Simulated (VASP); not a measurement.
These are optB86b-vdW, VASP's PBE PAW potentials (set 64) (plane waves; VASP) values and carry that method's errors.

Input for VASP

**POSCAR**
```
CoAl
1
    2.8356150534     0.0000000000     0.0000000000
    0.0000000000     2.8356150534     0.0000000000
    0.0000000000     0.0000000000     2.8356150534
Al Co
1 1
Direct
  0.5000000000   0.5000000000   0.5000000000
  0.0000000000   0.0000000000   0.0000000000
```

**KPOINTS**
```
k-points along high-symmetry lines
15
Line-mode
Reciprocal
  0.000000   0.000000   0.000000 ! GAMMA
  0.000000   0.500000   0.000000 ! X

  0.000000   0.500000   0.000000 ! X
  0.500000   0.500000   0.000000 ! M

  0.500000   0.500000   0.000000 ! M
  0.000000   0.000000   0.000000 ! GAMMA

  0.000000   0.000000   0.000000 ! GAMMA
  0.500000   0.500000   0.500000 ! R

  0.500000   0.500000   0.500000 ! R
  0.000000   0.500000   0.000000 ! X

  0.500000   0.500000   0.500000 ! R
  0.500000   0.500000   0.000000 ! M
```

INCAR:
```
AGGAC  =  0.0
ALGO  =  Normal
EDIFF  =  1E-7
ENCUT  =  520
GGA  =  MK
ICHARG  =  11
ISMEAR  =  0
LASPH  =  .TRUE.
LCHARG  =  .FALSE.
LMAXMIX  =  4
LORBIT  =  11
LREAL  =  .FALSE.
LUSE_VDW  =  .TRUE.
LWAVE  =  .FALSE.
NELM  =  100
PARAM1  =  0.1234
PARAM2  =  1.0
PREC  =  Accurate
SIGMA  =  0.05
SYSTEM  =  CoAl
```

POTCAR, in this order: Al Co (PBE.64 set). Program: vasp_std. Read from the step before: CHGCAR.

Output

### OSZICAR
```
       N       E                     dE             d eps       ncg     rms          rms(c)
DAV:   1     0.420281538903E+02    0.42028E+02   -0.55203E+03  1816   0.129E+03
DAV:   2    -0.620350853766E+01   -0.48232E+02   -0.44696E+02  1812   0.192E+02
DAV:   3    -0.732971828712E+01   -0.11262E+01   -0.11182E+01  2316   0.395E+01
DAV:   4    -0.734706886761E+01   -0.17351E-01   -0.17344E-01  2314   0.402E+00
DAV:   5    -0.734759298217E+01   -0.52411E-03   -0.52408E-03  2112   0.649E-01
DAV:   6    -0.734762506219E+01   -0.32080E-04   -0.32081E-04  2504   0.128E-01
DAV:   7    -0.734762563466E+01   -0.57247E-06   -0.57264E-06  2118   0.142E-02
DAV:   8    -0.734762565550E+01   -0.20842E-07   -0.20299E-07  1732   0.206E-03
   1 F= -.73476257E+01 E0= -.73470204E+01  d E =-.121053E-02
```

OUTCAR:
```
 val. band max:       10.7826871090   @ k =   0.2857   0.5000   0.0000

 cond. band min:      10.8158168772   @ k =   0.2500   0.5000   0.0000



 k-point     1 :       0.0000    0.0000    0.0000
  band No.  band energies     occupation
      1      -0.4472      2.00000
      2       7.6758      2.00000
      3       7.6758      2.00000
      4       9.8233      2.00000
      5       9.8233      2.00000
      6       9.8233      2.00000
      7      16.7473      0.00000
      8      16.7473      0.00000
      9      16.7473      0.00000
     10      19.5456      0.00000

 k-point     2 :       0.0000    0.0357    0.0000
  band No.  band energies     occupation
      1      -0.4227      2.00000
      2       7.6741      2.00000
      3       7.6827      2.00000
      4       9.8097      2.00000
      5       9.8097      2.00000
      6       9.8247      2.00000
      7      16.4639      0.00000
      8      16.7817      0.00000
      9      16.7817      0.00000
     10      19.5421      0.00000

 k-point     3 :       0.0000    0.0714    0.0000
  band No.  band energies     occupation
      1      -0.3494      2.00000
      2       7.6672      2.00000
      3       7.7031      2.00000
      4       9.7702      2.00000
      5       9.7702      2.00000
      6       9.8289      2.00000
      7      15.8198      0.00000
      8      16.8839      0.00000
      9      16.8839      0.00000
     10      19.5315      0.00000

 k-point     4 :       0.0000    0.1071    0.0000
  band No.  band energies     occupation
      1      -0.2275      2.00000
      2       7.6500      2.00000
      3       7.7362      2.00000
      4       9.7080      2.00000
      5       9.7080      2.00000
      6       9.8356      2.00000
      7      15.0545      0.00000
      8      17.0507      0.00000
      9      17.0507      0.00000
     10      19.5139      0.00000

 k-point     5 :       0.0000    0.1429    0.0000
  band No.  band energies     occupation
...
```

The density is held fixed in this step, so its total energy and stress have no physical meaning.

The compound is CoAl in the CsCl type structure. It was relaxed first. It is a metal at this level: the "val. band max" and "cond. band min" in the OUTCAR are only the highest filled and lowest empty levels at the sampled k-points, and the small difference between them is no band gap. The run is not spin-polarised, so no magnetic state was tried.
